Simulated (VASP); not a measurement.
A 63-atom supercell of BN (zinc blende) holds N vacancy in charge state +2. It is relaxed twice, with the total moment held at 1 and at 3 μB. Computed with PBE GGA, VASP's PBE PAW potentials (set 64) (plane waves; VASP 6.6.1). Numerical set-up: PREC = Normal, LREAL = Auto, ISYM = 0, NELECT = 249.0, EDIFF = 1E-5, 400 eV cut-off, 1×1×1 Γ-centred mesh, Gaussian smearing of 0.050 eV, potentials B N.

The cell is charged, with a uniform compensating background. The supercell is sampled at Γ alone, which is coarse: total energies, pressure and levels can be off, energies of defects by several tenths of an eV.

Question: Which spin state lies lower, and by how much?

Answer: The state with 1 μB lies lower, by 4.39 eV.

The cell is a supercell with a defect, built from BN (zinc blende).
